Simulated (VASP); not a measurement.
A cell of ZrC (rock salt) near equilibrium:

```
ZrC
1.0
    0.00000     2.35548     2.35548
    2.35548     0.00000     2.35548
    2.35548     2.35548     0.00000
Zr C
1 1
Direct
  0.00000   0.00000   0.00000
  0.50000   0.50000   0.50000
```

These are PBE GGA, VASP's PBE PAW potentials (set 64) (plane waves; VASP) values and carry that method's errors.

```
run               ΔE (meV/atom)    σxx    σyy    σzz  largest shear component, with its sign (GPa)  largest force (eV/Å)
----------------  -------------  -----  -----  -----  --------------------------------------------  --------------------
as it is                    0.0  -0.08  -0.08  -0.08                                          0.00                 0.000
after one change           16.2   2.30  -0.22  -0.22                                          0.00                 0.646
```
Stress is in GPa, positive when the cell is compressed.

Question: Name the change that produced these shifts.
(A) isotropic strain of +0.5 %
(B) uniaxial strain of +0.5 % along z
(C) isotropic strain of +3.0 %
(D) atom 1 (Zr) moved by 0.100 Å along x

Answer: D, atom 1 (Zr) moved by 0.100 Å along x

The compound is ZrC in the rock salt structure.
